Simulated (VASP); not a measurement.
These are HSE06 screened hybrid, VASP's PBE PAW potentials (set 64) (plane waves; VASP) values and carry that method's errors.

A VASP calculation is set up with these files.

POSCAR:
```
B31N32
14.497770
  0.4999999880   0.0000000000   0.0000000000
  0.0000000000   0.4999999880   0.0000000000
  0.0000000000   0.0000000000   0.4999999880
B N
31 32
Cartesian
  0.2507012353   0.4993844941   0.0000565730
  0.3743487033   0.1253851626   0.4999697737
  0.3743877781   0.4990426489   0.1241927681
  0.0006350930   0.4990740287   0.0003764595
  0.1245033619   0.1253834986   0.0004512364
  0.2504994344   0.2492373806   0.0000781004
  0.3743431337   0.3751793092   0.0004092630
  0.1244597597   0.4993714866   0.1242067149
  0.2513407197   0.1260320829   0.1255604422
  0.3735547068   0.2484160917   0.1256215908
  0.2505016987   0.4994340015   0.2501907858
  0.3733332776   0.1263617071   0.2495678039
  0.3743928125   0.4994842317   0.3740802255
  0.0003581891   0.2489843528   0.0000800720
  0.1245171358   0.3751967531   0.0000556728
  0.0007135408   0.1254114638   0.1242543009
  0.1256646854   0.2495428295   0.1254068960
  0.2501630954   0.3742536574   0.1252564152
  0.0003845354   0.4993813388   0.2504314399
  0.1258346455   0.1260674289   0.2510516084
  0.3735983133   0.3739667036   0.2510030365
  0.1244772741   0.4990374216   0.3740879164
  0.2498680811   0.1264027205   0.3730148440
  0.3731647945   0.2498215944   0.3728895691
  0.0003336051   0.3751787427   0.1242510971
  0.0003350934   0.2492427079   0.2502432292
  0.1256098844   0.3741912230   0.2498536456
  0.0002648874   0.1253875993   0.3740759127
  0.1259432541   0.2484177552   0.3732779129
  0.2513245621   0.3739871506   0.3733740663
  0.0007056362   0.3751970200   0.3740373226
  0.3127417977   0.0614460870   0.0613516181
  0.4382586270   0.1869905573   0.0614273976
  0.4383440351   0.0614266793   0.1868093944
  0.0625038801   0.0622729443   0.0622600873
  0.1877006077   0.1872911812   0.0624140791
  0.3124036609   0.3120472897   0.0624015210
  0.4374789615   0.4371713361   0.0622280993
  0.1876171911   0.0622511768   0.1873149884
  0.3179543198   0.1816174560   0.1817649493
  0.4374327716   0.3121168470   0.1873639563
  0.3124015035   0.0623357698   0.3120832150
  0.4373571455   0.1873670998   0.3120909604
  0.4374798235   0.0622745689   0.4371843820
  0.0618359001   0.3124891094   0.0615715662
  0.1872043240   0.4379184799   0.0614969219
  0.0626838774   0.1873276167   0.1874306649
  0.1816214038   0.3183316641   0.1812711637
  0.3124165478   0.4371377225   0.1873696879
  0.0616512159   0.0614664754   0.3124572721
  0.1820870445   0.1816627515   0.3176700151
  0.3179226904   0.3177992154   0.3176593496
  0.4382788654   0.4380566543   0.3124330416
  0.1871048757   0.0614136019   0.4380370861
  0.3123318354   0.1873757611   0.4370842381
  0.4382717538   0.3126046255   0.4379698512
  0.0618187294   0.4378880565   0.1869382001
  0.0627215579   0.3120504255   0.3121171784
  0.1876707979   0.4371295755   0.3121579070
  0.0617256136   0.1869895749   0.4379916198
  0.1876368761   0.3121100542   0.4371907276
  0.3127288783   0.4380536883   0.4379966219
  0.0625041294   0.4371859414   0.4371977023
```

**KPOINTS**
```
Automatic
0
Gamma
 1 1 1
0 0 0
```

### INCAR
```
# general
SYSTEM   = B31N32
PREC     = Normal
ENCUT    = 400
LREAL    = Auto
LASPH    = .True.
ISYM     = 0
NELECT   = 255.0

# electronic loop
EDIFF    = 1E-5
NELM     = 50
NELMIN   = 4
ALGO     = Normal

# smearing
ISMEAR   = 0
SIGMA    = 0.05

# functional
GGA      = PE
LHFCALC  = .True.
AEXX     = 0.25
HFSCREEN = 0.2
PRECFOCK = Fast

# spin
ISPIN    = 2
MAGMOM   = 63*0.0476
NUPDOWN  = 3

# ions
ISIF     = 0

# output
LWAVE    = .False.
LCHARG   = .False.
LORBIT   = 10
```

POTCAR, in this order: B N (PBE.64 set). Program: vasp_gam. Read from the step before: WAVECAR.

What VASP printed:

### OUTCAR
```
 ion  position               nearest neighbor table
   1  0.501  0.999  0.000-  32 1.55  62 1.55  46 1.56  54 1.57
   2  0.749  0.251  1.000-  55 1.56  32 1.56  33 1.57  44 1.58
   3  0.749  0.998  0.248-  32 1.56  38 1.56  49 1.57  34 1.58
   4  0.001  0.998  0.001-  38 1.56  63 1.56  35 1.56  44 1.59
   5  0.249  0.251  0.001-  60 1.56  35 1.56  36 1.57  54 1.58
   6  0.501  0.498  0.000-  55 1.56  37 1.57  36 1.57  61 1.58
   7  0.749  0.750  0.001-  62 1.56  38 1.56  37 1.57  56 1.58
   8  0.249  0.999  0.248-  35 1.56  57 1.56  46 1.56  39 1.58
   9  0.503  0.252  0.251-  40 1.50  36 1.57  39 1.58  32 1.59
  10  0.747  0.497  0.251-  40 1.50  37 1.57  41 1.58  33 1.59
  11  0.501  0.999  0.500-  42 1.56  49 1.57  59 1.57  39 1.58
  12  0.747  0.253  0.499-  40 1.50  42 1.57  43 1.57  34 1.61
  13  0.749  0.999  0.748-  42 1.56  53 1.57  62 1.57  44 1.58
  14  0.001  0.498  0.000-  33 1.55  60 1.55  45 1.56  56 1.57
  15  0.249  0.750  0.000-  46 1.56  63 1.56  45 1.56  61 1.58
  16  0.001  0.251  0.249-  33 1.56  35 1.56  47 1.57  34 1.58
  17  0.251  0.499  0.251-  48 1.52  47 1.57  36 1.57  45 1.60
  18  0.500  0.749  0.251-  48 1.52  49 1.57  37 1.57  46 1.59
  19  0.001  0.999  0.501-  50 1.55  53 1.55  57 1.56  34 1.57
  20  0.252  0.252  0.502-  51 1.50  47 1.57  39 1.58  50 1.59
  21  0.747  0.748  0.502-  52 1.50  49 1.57  41 1.58  53 1.59
  22  0.249  0.998  0.748-  50 1.56  63 1.56  59 1.57  54 1.58
  23  0.500  0.253  0.746-  51 1.50  55 1.57  42 1.57  54 1.61
  24  0.746  0.500  0.746-  52 1.50  43 1.57  55 1.57  56 1.62
  25  0.001  0.750  0.249-  38 1.56  45 1.56  57 1.56  41 1.58
  26  0.001  0.498  0.500-  43 1.56  58 1.57  47 1.57  41 1.58
  27  0.251  0.748  0.500-  48 1.52  58 1.57  59 1.57  57 1.59
  28  0.001  0.251  0.748-  43 1.56  50 1.56  60 1.57  44 1.58
  29  0.252  0.497  0.747-  51 1.50  58 1.57  61 1.58  60 1.59
  30  0.503  0.748  0.747-  52 1.50  59 1.57  61 1.59  62 1.59
  31  0.001  0.750  0.748-  53 1.56  63 1.56  58 1.57  56 1.58
  32  0.625  0.123  0.123-   1 1.55   3 1.56   2 1.56   9 1.59
  33  0.877  0.374  0.123-  14 1.55  16 1.56   2 1.57  10 1.59
  34  0.877  0.123  0.374-  19 1.57  16 1.58   3 1.58  12 1.61
  35  0.125  0.125  0.125-   8 1.56   5 1.56  16 1.56   4 1.56
  36  0.375  0.375  0.125-   5 1.57   6 1.57  17 1.57   9 1.57
  37  0.625  0.624  0.125-   6 1.57   7 1.57  18 1.57  10 1.57
  38  0.875  0.874  0.124-  25 1.56   4 1.56   3 1.56   7 1.56
  39  0.375  0.125  0.375-  11 1.58   8 1.58   9 1.58  20 1.58
  40  0.636  0.363  0.364-   9 1.50  10 1.50  12 1.50
  41  0.875  0.624  0.375-  26 1.58  25 1.58  21 1.58  10 1.58
  42  0.625  0.125  0.624-  11 1.56  13 1.56  12 1.57  23 1.57
  43  0.875  0.375  0.624-  26 1.56  28 1.56  24 1.57  12 1.57
  44  0.875  0.125  0.874-  13 1.58  28 1.58   2 1.58   4 1.59
  45  0.124  0.625  0.123-  14 1.56  25 1.56  15 1.56  17 1.60
  46  0.374  0.876  0.123-   1 1.56  15 1.56   8 1.56  18 1.59
  47  0.125  0.375  0.375-  16 1.57  26 1.57  17 1.57  20 1.57
  48  0.363  0.637  0.363-  27 1.52  18 1.52  17 1.52
  49  0.625  0.874  0.375-  11 1.57   3 1.57  18 1.57  21 1.57
  50  0.123  0.123  0.625-  19 1.55  22 1.56  28 1.56  20 1.59
  51  0.364  0.363  0.635-  20 1.50  29 1.50  23 1.50
  52  0.636  0.636  0.635-  30 1.50  21 1.50  24 1.50
  53  0.877  0.876  0.625-  19 1.55  31 1.56  13 1.57  21 1.59
  54  0.374  0.123  0.876-   1 1.57  22 1.58   5 1.58  23 1.61
  55  0.625  0.375  0.874-   6 1.56   2 1.56  24 1.57  23 1.57
  56  0.877  0.625  0.876-  14 1.57   7 1.58  31 1.58  24 1.62
  57  0.124  0.876  0.374-  19 1.56   8 1.56  25 1.56  27 1.59
  58  0.125  0.624  0.624-  26 1.57  31 1.57  27 1.57  29 1.57
  59  0.375  0.874  0.624-  22 1.57  11 1.57  27 1.57  30 1.57
  60  0.123  0.374  0.876-  14 1.55   5 1.56  28 1.57  29 1.59
  61  0.375  0.624  0.874-   6 1.58  15 1.58  29 1.58  30 1.59
  62  0.625  0.876  0.876-   1 1.55   7 1.56  13 1.57  30 1.59
  63  0.125  0.874  0.874-  15 1.56  22 1.56   4 1.56  31 1.56
 Subroutine IBZKPT returns following result:
 Found      1 irreducible k-points:

 Following reciprocal coordinates:
            Coordinates               Weight
  0.000000  0.000000  0.000000      1.000000
 Subroutine IBZKPT_HF returns following result:
   k-points           NKPTS =      1   k-points in BZ     NKDIM =      1   number of bands    NBANDS=    162
   number of dos      NEDOS =    301   number of ions     NIONS =     63
   total plane-waves  NPLWV =  46656
   dimension x,y,z NGX =    36 NGY =   36 NGZ =   36
...
```

**OSZICAR**
```
       N       E                     dE             d eps       ncg     rms          rms(c)
DAV:   1    -0.614878155898E+03   -0.61488E+03   -0.76947E+00   648   0.827E+00    0.308E+00
DAV:   2    -0.615044514056E+03   -0.16636E+00   -0.31465E-01   702   0.184E+00    0.264E+00
DAV:   3    -0.615051488329E+03   -0.69743E-02   -0.46006E-01   747   0.232E+00    0.143E+00
DAV:   4    -0.615050912028E+03    0.57630E-03   -0.24807E-01   729   0.143E+00    0.989E-01
DAV:   5    -0.615048294155E+03    0.26179E-02   -0.24029E-02   729   0.423E-01    0.685E-01
DAV:   6    -0.615045207079E+03    0.30871E-02   -0.77891E-03   702   0.239E-01    0.354E-01
DAV:   7    -0.615045012115E+03    0.19496E-03   -0.33532E-03   738   0.155E-01    0.157E-01
DAV:   8    -0.615045259284E+03   -0.24717E-03   -0.75265E-04   729   0.816E-02    0.979E-02
DAV:   9    -0.615045605125E+03   -0.34584E-03   -0.47418E-04   738   0.709E-02    0.999E-02
DAV:  10    -0.615045889422E+03   -0.28430E-03   -0.81040E-04   729   0.941E-02    0.102E-01
DAV:  11    -0.615046080196E+03   -0.19077E-03   -0.10393E-03   738   0.106E-01    0.994E-02
DAV:  12    -0.615046203977E+03   -0.12378E-03   -0.91712E-04   756   0.101E-01    0.962E-02
DAV:  13    -0.615046271420E+03   -0.67443E-04   -0.70032E-04   783   0.921E-02    0.924E-02
DAV:  14    -0.615046298452E+03   -0.27032E-04   -0.61556E-04   765   0.878E-02    0.869E-02
DAV:  15    -0.615046306370E+03   -0.79183E-05   -0.55181E-04   747   0.837E-02    0.809E-02
DAV:  16    -0.615046306910E+03   -0.54053E-06   -0.45712E-04   783   0.772E-02    0.747E-02
DAV:  17    -0.615046305548E+03    0.13625E-05   -0.38276E-04   729   0.711E-02    0.690E-02
DAV:  18    -0.615046304939E+03    0.60896E-06   -0.32024E-04   747   0.656E-02    0.640E-02
DAV:  19    -0.615046306069E+03   -0.11298E-05   -0.27342E-04   720   0.608E-02    0.592E-02
DAV:  20    -0.615046309226E+03   -0.31571E-05   -0.23744E-04   720   0.567E-02    0.550E-02
DAV:  21    -0.615046314112E+03   -0.48866E-05   -0.20294E-04   711   0.524E-02    0.513E-02
DAV:  22    -0.615046320093E+03   -0.59808E-05   -0.17502E-04   720   0.488E-02    0.480E-02
DAV:  23    -0.615046326621E+03   -0.65276E-05   -0.15142E-04   720   0.455E-02    0.450E-02
DAV:  24    -0.615046333537E+03   -0.69165E-05   -0.13502E-04   702   0.429E-02    0.424E-02
DAV:  25    -0.615046340684E+03   -0.71469E-05   -0.12070E-04   693   0.405E-02    0.401E-02
DAV:  26    -0.615046347919E+03   -0.72350E-05   -0.10835E-04   711   0.385E-02    0.383E-02
DAV:  27    -0.615046355166E+03   -0.72470E-05   -0.10061E-04   720   0.369E-02    0.367E-02
DAV:  28    -0.615046362369E+03   -0.72026E-05   -0.91229E-05   684   0.354E-02
   1 F= -.61504636E+03 E0= -.61504636E+03  d E =-.452515E-12  mag=     3.0000
```

### OUTCAR
```
------------------------ aborting loop because EDIFF is reached ----------------------------------------
  volume of cell :      380.90
      direct lattice vectors                 reciprocal lattice vectors
     7.248884826  0.000000000  0.000000000     0.137952254  0.000000000  0.000000000
     0.000000000  7.248884826  0.000000000     0.000000000  0.137952254  0.000000000
     0.000000000  0.000000000  7.248884826     0.000000000  0.000000000  0.137952254
  FREE ENERGIE OF THE ION-ELECTRON SYSTEM (eV)
  ---------------------------------------------------
  free  energy   TOTEN  =      -615.0463623689 eV

  energy  without entropy=     -615.0463623689  energy(sigma->0) =     -615.04636237

  exchange ACFDT corr.  =         0.00000000  see jH, gK, PRB 81, 115126

 total charge

# of ion       s       p       d       tot
------------------------------------------
    1        0.685   1.380   0.000   2.065
    2        0.676   1.354   0.000   2.030
    3        0.676   1.354   0.000   2.030
    4        0.675   1.352   0.000   2.026
    5        0.676   1.354   0.000   2.031
    6        0.676   1.356   0.000   2.032
    7        0.676   1.353   0.000   2.028
    8        0.677   1.355   0.000   2.032
    9        0.681   1.368   0.000   2.049
   10        0.681   1.363   0.000   2.044
   11        0.676   1.356   0.000   2.032
   12        0.681   1.364   0.000   2.045
   13        0.676   1.353   0.000   2.029
   14        0.685   1.377   0.000   2.061
   15        0.677   1.355   0.000   2.032
   16        0.676   1.354   0.000   2.030
   17        0.680   1.367   0.000   2.048
   18        0.681   1.367   0.000   2.048
   19        0.685   1.379   0.000   2.064
   20        0.681   1.369   0.000   2.051
   21        0.680   1.362   0.000   2.042
   22        0.676   1.355   0.000   2.031
   23        0.681   1.367   0.000   2.048
   24        0.680   1.360   0.000   2.040
   25        0.677   1.355   0.000   2.032
   26        0.676   1.355   0.000   2.031
   27        0.681   1.368   0.000   2.049
   28        0.676   1.355   0.000   2.031
   29        0.681   1.367   0.000   2.048
   30        0.680   1.364   0.000   2.044
   31        0.676   1.352   0.000   2.028
   32        1.232   2.723   0.000   3.955
   33        1.234   2.715   0.000   3.949
   34        1.243   2.690   0.000   3.933
   35        1.232   2.728   0.000   3.960
   36        1.230   2.722   0.000   3.952
   37        1.230   2.722   0.000   3.952
   38        1.232   2.728   0.000   3.960
   39        1.239   2.700   0.000   3.939
   40        1.247   2.678   0.000   3.926
   41        1.238   2.701   0.000   3.939
   42        1.230   2.724   0.000   3.954
   43        1.229   2.725   0.000   3.955
   44        1.242   2.699   0.000   3.941
   45        1.236   2.710   0.000   3.945
   46        1.235   2.711   0.000   3.946
   47        1.230   2.722   0.000   3.952
   48        1.266   2.596   0.000   3.862
   49        1.230   2.723   0.000   3.952
   50        1.233   2.718   0.000   3.952
   51        1.256   2.637   0.000   3.894
   52        1.236   2.722   0.000   3.958
   53        1.233   2.722   0.000   3.954
   54        1.244   2.686   0.000   3.930
   55        1.230   2.725   0.000   3.954
   56        1.243   2.690   0.000   3.932
   57        1.235   2.712   0.000   3.947
   58        1.230   2.722   0.000   3.952
   59        1.230   2.722   0.000   3.952
   60        1.234   2.713   0.000   3.948
   61        1.238   2.700   0.000   3.939
   62        1.232   2.725   0.000   3.957
   63        1.232   2.728   0.000   3.960
--------------------------------------------------
tot         60.600 128.831   0.000 189.432

 magnetization (x)

# of ion       s       p       d       tot
------------------------------------------
    1       -0.001   0.013   0.000   0.013
    2        0.000   0.008   0.000   0.008
    3       -0.000   0.006   0.000   0.006
    4        0.000   0.009   0.000   0.010
    5       -0.001   0.006   0.000   0.006
    6       -0.000   0.006   0.000   0.006
    7       -0.000   0.007   0.000   0.007
    8       -0.001   0.006   0.000   0.005
    9       -0.002  -0.002   0.000  -0.005
   10       -0.002   0.001   0.000  -0.001
   11       -0.000   0.006   0.000   0.006
   12       -0.002   0.003   0.000   0.001
   13        0.000   0.008   0.000   0.008
   14       -0.001   0.015   0.000   0.014
   15       -0.000   0.006   0.000   0.005
   16       -0.000   0.006   0.000   0.006
   17       -0.004  -0.005   0.000  -0.009
   18       -0.004  -0.005   0.000  -0.009
   19       -0.001   0.014   0.000   0.013
   20       -0.003  -0.005   0.000  -0.008
   21       -0.001   0.004   0.000   0.003
   22       -0.000   0.006   0.000   0.006
...
```
(Selected blocks of OUTCAR.)

OUTCAR:
```
 val. band max:       11.1788539833   @ k =   0.0000   0.0000   0.0000

 cond. band min:       8.5082358222   @ k =   0.0000   0.0000   0.0000


 Fermi energy:        11.4246319296

 spin component 1

 k-point     1 :       0.0000    0.0000    0.0000
  band No.  band energies     occupation
      1     -15.8856      1.00000
      2     -13.9576      1.00000
      3     -13.8885      1.00000
      4     -13.8610      1.00000
      5     -13.7739      1.00000
      6     -13.7010      1.00000
      7     -13.5022      1.00000
      8     -12.2206      1.00000
      9     -12.1475      1.00000
     10     -12.1034      1.00000
     11     -12.0886      1.00000
     12     -12.0430      1.00000
     13     -12.0310      1.00000
     14     -12.0059      1.00000
     15     -11.9443      1.00000
     16     -11.9127      1.00000
     17     -11.7974      1.00000
     18     -11.7774      1.00000
     19     -11.6223      1.00000
     20     -11.4160      1.00000
     21     -11.2712      1.00000
     22     -11.2301      1.00000
     23     -10.8288      1.00000
     24     -10.0191      1.00000
     25      -9.9892      1.00000
     26      -9.8242      1.00000
     27      -9.6856      1.00000
     28      -9.6626      1.00000
     29      -9.5794      1.00000
     30      -9.5377      1.00000
     31      -9.4652      1.00000
     32      -9.0172      1.00000
     33      -5.5033      1.00000
     34      -5.3540      1.00000
     35      -5.3297      1.00000
     36      -5.1861      1.00000
     37      -3.5882      1.00000
     38      -3.5793      1.00000
     39      -3.4658      1.00000
     40      -2.3823      1.00000
     41      -2.3682      1.00000
     42      -2.3371      1.00000
     43      -2.2950      1.00000
     44      -2.2483      1.00000
     45      -2.2340      1.00000
     46      -2.1967      1.00000
     47      -2.1766      1.00000
     48      -2.1139      1.00000
     49      -2.1100      1.00000
...
```

The cell is charged, with a uniform compensating background. The supercell is sampled at Γ alone, which is coarse: total energies, pressure and levels can be off, energies of defects by several tenths of an eV.

The cell is a supercell with a defect, built from BN (zinc blende): vac_B, charge -2. NUPDOWN holds the total moment at 3 μB, a high-spin state that isn't the ground state: the highest filled spin-up level (11.18 eV) lies above the lowest empty spin-down level (8.51 eV), so the printed "val. band max" and "cond. band min" don't give a band gap. The cell's shape comes from a PBE relaxation.
